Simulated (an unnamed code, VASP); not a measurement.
**One calculation of BiCl, two programs**

```
Bi Cl
1.0
     0.00000    3.12146    3.12146
     3.12146    0.00000    3.12146
     3.12146    3.12146    0.00000
Bi Cl
1 1
Direct
  0.00000 0.00000 0.00000
  0.50000 0.50000 0.50000
```

The cell was built by a generator and needn't be a form met in nature.

Alike in both runs: functional r2SCAN; k mesh 5 × 5 × 5; occupations tetrahedron; no spin polarisation.

The unnamed code relaxed the structure, and its values are those at the end. VASP's run is a single point on that final structure, the one shown.

|  | VASP | unnamed code |
| --- | --- | --- |
| version | VASP 6.6.1 | unnamed code |
| potentials or method | VASP PAW PBE potentials, release 64 (Bi_d, Cl) | PAW plane waves |
| plane-wave cutoff (eV) | 520 | 500 |
| valence electrons in the cell | 22 | 22 |

```tsv
	VASP	unnamed code	unnamed code less VASP
gap on the k mesh at the Fermi level (eV)	none	none	-
pressure (GPa)	0.0	0.0	+0.04
```

A gap of «none» marks a metal or a gap that the smearing closes. With one functional, cell and mesh, what is left measures potentials, basis and numerics. The unnamed code warned: «band_table_not_solved_further».

Caveats: the PAW data sets were made with another functional, which shifts forces and pressure a little (VASP); spin-orbit coupling is left out, which moves the levels of the heavy elements; tetrahedron occupations give inexact forces and stress in metals.
